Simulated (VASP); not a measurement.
VASP runs on CuAs (a trial cell in the CsCl structure, space group Pm-3m) share one base input (PBE GGA, plane waves, VASP's PBE PAW potentials (set 64)) and change the settings named in each case.

INCAR:
```
! general
SYSTEM   =  CuAs
PREC     =  Accurate
ENCUT    =  400
LREAL    =  F
LASPH    =  T

! electronic loop
EDIFF    =  1E-6
NELM     =  100
ALGO     =  Normal
LMAXMIX  =  4

! smearing
ISMEAR   =  0
SIGMA    =  0.05

! functional
GGA      =  PE

! ions
ISIF     =  2

! output
LWAVE    =  F
LCHARG   =  F
```

KPOINTS:
```
Automatic mesh
0
Gamma
8 8 8
0 0 0
```

File POSCAR:
```
CuAs
5.9798280
  0.5000000000   0.0000000000   0.0000000000
  0.0000000000   0.5000000000   0.0000000000
  0.0000000000   0.0000000000   0.5000000000
Cu As
1 1
Cart
  0.0000000000   0.0000000000   0.0000000000
  0.2500000000   0.2500000000   0.2500000000
```

POTCAR, in this order: Cu As (PBE.64 set). Program: vasp_std.

```csv
change,pressure (GPa),electronic steps
base run,23.05,14
EDIFF = 1E-2,17.35,10
EDIFF = 1E-3,18.14,10
EDIFF = 1E-4,25.49,11
EDIFF = 1E-5,23.95,12
EDIFF = 1E-8,23.09,18
```

Q: Reading from the table, is the pressure converged at EDIFF = 1E-4, and do loose thresholds always shift it the same way?

A: 
No to both. At 1E-4 the pressure is 25.49 GPa, above the 23.09 GPa of the tightest run (1E-8), while at 1E-3 and 1E-2 it lies well below (18.14 and 17.35 GPa). The base run's 1E-6 gives 23.05 GPa, close to the tightest run.

Left out are runs that ran out of time, are held back, or changed the cell or the kind of run, fixed moments of cells without a moment, rows past the twelfth, gaps on odd meshes, pressures of charged cells and columns that move by less than the noise.

The structure was generated: CuAs was put into the CsCl type (Pm-3m), which need not be its known phase. The cell was not relaxed at this level.
